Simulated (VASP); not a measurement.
Here is the system:

```yaml
crystal:
  lattice:
    - [0.00000, 2.62442, 2.62442]
    - [2.62442, 0.00000, 2.62442]
    - [2.62442, 2.62442, 0.00000]
  atoms:
    - { symbol: Zn, position: [0.00000, 0.00000, 0.00000] }
    - { symbol: S, position: [0.25000, 0.25000, 0.25000] }
```

The numbers are results of LDA (Ceperley-Alder, Perdew-Zunger), VASP's LDA PAW potentials (set 64) (plane waves; VASP 6.6.1), not measurements. Numerical set-up: 520 eV cut-off, 9×9×9 Γ-centred mesh, Gaussian smearing of 0.050 eV, potentials Zn S.

Task: The job: ZnS (zinc blende), 2 atoms, LDA, static run, 520 eV, 9×9×9 Γ-centred mesh. Roughly how much core time does it take on a busy server core?

Result: About 10 core-seconds (one run on a shared machine, a rough figure). It had 35 irreducible k-points, 13 bands, up to 984 plane waves and 13 electronic steps.

The compound is ZnS in the zinc blende structure. This cell is one point of a volume scan, at 0.97 of the reference volume.
